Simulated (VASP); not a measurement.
All values below come from revPBE GGA, VASP's PBE PAW potentials (set 64) (plane waves; VASP).

The input files of a VASP run:

INCAR:
```
SYSTEM = CdSe
PREC = Accurate
ENCUT = 520
EDIFF = 1E-6
NELM = 100
ALGO = Normal
LREAL = .FALSE.
LASPH = .TRUE.
ISMEAR = 0
SIGMA = 0.05
GGA = RE
LMAXMIX = 4
LWAVE = .FALSE.
LCHARG = .FALSE.
IBRION = 2
ISIF = 3
NSW = 60
EDIFFG = -0.01
```

File POSCAR:
```
CdSe
1
    0.0000000000     3.0250000000     3.0250000000
    3.0250000000     0.0000000000     3.0250000000
    3.0250000000     3.0250000000     0.0000000000
Cd Se
1 1
Direct
  0.0000000000   0.0000000000   0.0000000000
  0.2500000000   0.2500000000   0.2500000000
```

### KPOINTS
```
Automatic mesh
0
Gamma
  7 7 7
```

POTCAR, in this order: Cd Se (PBE.64 set). Program: vasp_std.

The run wrote:

**OUTCAR**
```
 ion  position               nearest neighbor table
   1  0.000  0.000  0.000-   2 2.62   2 2.62   2 2.62   2 2.62
   2  0.250  0.250  0.250-   1 2.62   1 2.62   1 2.62   1 2.62
  LATTYP: Found a face centered cubic cell.
 ALAT       =     6.0500000000
 Subroutine PRICEL returns:
 Original cell was already a primitive cell.
 Subroutine GETGRP returns: Found 24 space group operations
The static configuration has the point symmetry T_d .
The dynamic configuration has the point symmetry T_d .
 Subroutine INISYM returns: Found 24 space group operations
 Subroutine IBZKPT returns following result:
 Found     20 irreducible k-points:

 Following reciprocal coordinates:
            Coordinates               Weight
  0.000000  0.000000  0.000000      1.000000
  0.142857  0.000000  0.000000      8.000000
  0.285714  0.000000  0.000000      8.000000
  0.428571  0.000000  0.000000      8.000000
  0.142857  0.142857  0.000000      6.000000
  0.285714  0.142857  0.000000     24.000000
  0.428571  0.142857  0.000000     24.000000
 -0.428571  0.142857  0.000000     24.000000
 -0.285714  0.142857  0.000000     24.000000
 -0.142857  0.142857  0.000000     12.000000
  0.285714  0.285714  0.000000      6.000000
  0.428571  0.285714  0.000000     24.000000
 -0.428571  0.285714  0.000000     24.000000
 -0.285714  0.285714  0.000000     12.000000
  0.428571  0.428571  0.000000      6.000000
 -0.428571  0.428571  0.000000     12.000000
  0.428571  0.285714  0.142857     24.000000
 -0.428571  0.285714  0.142857     48.000000
 -0.428571  0.428571  0.142857     24.000000
 -0.285714  0.428571  0.142857     24.000000
   k-points           NKPTS =     20   k-points in BZ     NKDIM =     20   number of bands    NBANDS=     13
   number of dos      NEDOS =    301   number of ions     NIONS =      2
   total plane-waves  NPLWV =  32768
   dimension x,y,z NGX =    32 NGY =   32 NGZ =   32
   dimension x,y,z NGXF=    64 NGYF=   64 NGZF=   64
   ions per type =               1   1
   PREC   = accura    normal or accurate (medium, high low for compatibility)
   ISTART =      0    job   : 0-new  1-cont  2-samecut
   ICHARG =      2    charge: 1-file 2-atom 10-const
   ISPIN  =      1    spin polarized calculation?
   LNONCOLLINEAR =      F non collinear calculations
   LSORBIT =      F    spin-orbit coupling
   INIWAV =      1    electr: 0-lowe 1-rand  2-diag
   ENCUT  =  520.0 eV  38.22 Ry    6.18 a.u.   7.95  7.95  7.95*2*pi/ulx,y,z
   NELM   =    100;   NELMIN=  2; NELMDL= -5     # of ELM steps
   EDIFF  = 0.1E-05   stopping-criterion for ELM
   LREAL  =      F    real-space projection
   NLSPLINE    = F    spline interpolate recip. space projectors
   LMAXMIX     =    4 max onsite mixed and CHGCAR
   VOSKOWN=      0    Vosko Wilk Nusair interpolation
   EDIFFG = -.1E-01   stopping-criterion for IOM
   NSW    =     60    number of steps for IOM
   NBLOCK =      1;   KBLOCK =     60    inner block; outer block
   IBRION =      2    ionic relax: 0-MD 1-quasi-New 2-CG
   NFREE  =      1    steps in history (QN), initial steepest desc. (CG)
   ISIF   =      3    stress and relaxation
   ISYM   =      2    0-nonsym 1-usesym 2-fastsym
   TEIN   =    0.0    initial temperature
   TEBEG  =    0.0;   TEEND  =   0.0 temperature during run
   SMASS  =  -3.00    Nose mass-parameter (am)
   PSTRESS=    0.0 pullay stress
   NELECT =      18.0000    total number of electrons
   EFERMI =   0.00;   METHOD = LEGACY
   ISMEAR =     0;   SIGMA  =   0.05  broadening in eV -4-tet -1-fermi 0-gaus
   IALGO  =     38    algorithm
   LDIAG  =      T    sub-space diagonalisation (order eigenvalues)
   IMIX   =      4    mixing-type and parameters
     AMIX     =   0.40;   BMIX     =  1.00
     AMIX_MAG =   1.60;   BMIX_MAG =  1.00
...
```

### OSZICAR
```
       N       E                     dE             d eps       ncg     rms          rms(c)
DAV:   1     0.109870101336E+03    0.10987E+03   -0.89675E+03   528   0.124E+03
DAV:   2    -0.505154398274E+00   -0.11038E+03   -0.10643E+03   570   0.292E+02
DAV:   3    -0.518122193896E+01   -0.46761E+01   -0.46632E+01   645   0.622E+01
DAV:   4    -0.520539513224E+01   -0.24173E-01   -0.24171E-01   535   0.443E+00
DAV:   5    -0.520554436930E+01   -0.14924E-03   -0.14924E-03   620   0.319E-01    0.693E+00
DAV:   6    -0.486297836009E+01    0.34257E+00   -0.63106E-01   682   0.105E+01    0.529E+00
DAV:   7    -0.484313053880E+01    0.19848E-01   -0.18851E-01   565   0.329E+00    0.216E+00
DAV:   8    -0.484593702098E+01   -0.28065E-02   -0.17928E-02   530   0.199E+00    0.280E-01
DAV:   9    -0.484648828743E+01   -0.55127E-03   -0.24084E-03   600   0.729E-01    0.586E-02
DAV:  10    -0.484668435729E+01   -0.19607E-03   -0.33101E-04   540   0.250E-01    0.534E-02
DAV:  11    -0.484679616190E+01   -0.11180E-03   -0.20767E-04   525   0.100E-01    0.148E-02
DAV:  12    -0.484679745132E+01   -0.12894E-05   -0.80297E-06   640   0.419E-02    0.638E-03
DAV:  13    -0.484679993097E+01   -0.24796E-05   -0.81163E-06   520   0.228E-02    0.290E-03
DAV:  14    -0.484680002111E+01   -0.90146E-07   -0.12319E-07   370   0.322E-03
   1 F= -.48468000E+01 E0= -.48468000E+01  d E =-.484680E+01
       N       E                     dE             d eps       ncg     rms          rms(c)
DAV:   1    -0.780466804639E+01   -0.29579E+01   -0.65928E+01   550   0.112E+02    0.179E+01
DAV:   2    -0.535096673476E+01    0.24537E+01   -0.54508E+00   520   0.387E+01    0.595E+00
DAV:   3    -0.500910392172E+01    0.34186E+00   -0.66518E-01   555   0.977E+00    0.555E+00
DAV:   4    -0.494115935108E+01    0.67945E-01   -0.10182E-01   525   0.284E+00    0.159E+00
DAV:   5    -0.493849609008E+01    0.26633E-02   -0.57398E-03   550   0.750E-01    0.352E-01
DAV:   6    -0.493883157462E+01   -0.33548E-03   -0.99127E-04   555   0.295E-01    0.825E-02
DAV:   7    -0.493901232674E+01   -0.18075E-03   -0.21943E-04   585   0.138E-01    0.105E-02
DAV:   8    -0.493902536456E+01   -0.13038E-04   -0.18533E-05   565   0.392E-02    0.804E-03
DAV:   9    -0.493903506470E+01   -0.97001E-05   -0.17942E-05   550   0.303E-02    0.271E-03
DAV:  10    -0.493903543917E+01   -0.37447E-06   -0.51283E-07   410   0.795E-03
   2 F= -.49390354E+01 E0= -.49390354E+01  d E =-.922354E-01
       N       E                     dE             d eps       ncg     rms          rms(c)
DAV:   1    -0.510268678486E+01   -0.16365E+00   -0.32857E+00   560   0.230E+01    0.279E+00
DAV:   2    -0.496171102619E+01    0.14098E+00   -0.36990E-01   565   0.928E+00    0.884E-01
DAV:   3    -0.494710711363E+01    0.14604E-01   -0.41174E-02   525   0.216E+00    0.761E-01
DAV:   4    -0.494593337683E+01    0.11737E-02   -0.25518E-03   535   0.495E-01    0.145E-01
DAV:   5    -0.494589825030E+01    0.35127E-04   -0.37160E-04   580   0.266E-01    0.715E-02
DAV:   6    -0.494592423820E+01   -0.25988E-04   -0.81835E-05   560   0.112E-01    0.227E-02
DAV:   7    -0.494592650972E+01   -0.22715E-05   -0.63809E-06   565   0.162E-02    0.224E-03
DAV:   8    -0.494592708846E+01   -0.57873E-06   -0.74233E-07   395   0.971E-03
   3 F= -.49459271E+01 E0= -.49459271E+01  d E =-.991271E-01
```

OUTCAR:
```
------------------------ aborting loop because EDIFF is reached ----------------------------------------
  FORCE on cell =-STRESS in cart. coord.  units (eV):
  Direction    XX          YY          ZZ          XY          YZ          ZX
  --------------------------------------------------------------------------------------
  Total        0.0104786      0.0104786      0.0104786      0.0000000      0.0000000      0.0000000
  in kB        0.2726252      0.2726252      0.2726252      0.0000000      0.0000000      0.0000000
  external PRESSURE =       0.2726252 kB  Pullay stress =       0.0000000 kB
  volume of cell :       61.58
      direct lattice vectors                 reciprocal lattice vectors
    -0.000000000  3.134292258  3.134292258    -0.159525647  0.159525647  0.159525647
     3.134292258  0.000000000  3.134292258     0.159525647 -0.159525647  0.159525647
     3.134292258  3.134292258 -0.000000000     0.159525647  0.159525647 -0.159525647
  FREE ENERGIE OF THE ION-ELECTRON SYSTEM (eV)
  ---------------------------------------------------
  free  energy   TOTEN  =        -4.9459270885 eV

  energy  without entropy=       -4.9459270885  energy(sigma->0) =       -4.94592709

 reached required accuracy - stopping structural energy minimisation
```
(Selected blocks of OUTCAR.)

**CONTCAR**
```
CdSe
   1.00000000000000
    -0.0000000000000000    3.1342922582799506    3.1342922582799506
     3.1342922582799506    0.0000000000000000    3.1342922582799506
     3.1342922582799506    3.1342922582799506   -0.0000000000000000
  Cd              Se
     1     1
Direct
     0.0000000000000000    0.0000000000000000    0.0000000000000000
     0.2500000000000000    0.2500000000000000    0.2500000000000000
```

Energy and stress use the plane-wave basis of the starting cell.

The compound is CdSe in the zinc blende structure, whereas wurtzite is the usual form. This run relaxes it. Symmetry was kept, so distortions that lower it aren't found.
